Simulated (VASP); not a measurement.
All values below come from LDA (Ceperley-Alder, Perdew-Zunger), VASP's LDA PAW potentials (set 64) (plane waves; VASP 6.6.1).

Gaps are without spin-orbit coupling.

```json
{
  "volume_per_atom": "31.29 Å^3/atom",
  "band gap (over mesh and band path)": "1.83 eV",
  "smallest direct gap (over mesh and band path)": "1.94 eV",
  "hill_bulk_modulus": "505 kbar",
  "hill_shear_modulus": "28.1 GPa"
}
```

Question: Which relaxed crystal gives these values?
A. MgBr2, P-3m1 (164)
B. BaS, Fm-3m (225)
C. TlBiF4, P4/mmm (123)
D. BeSe, F-43m (216)

Answer: B, BaS, Fm-3m (225)
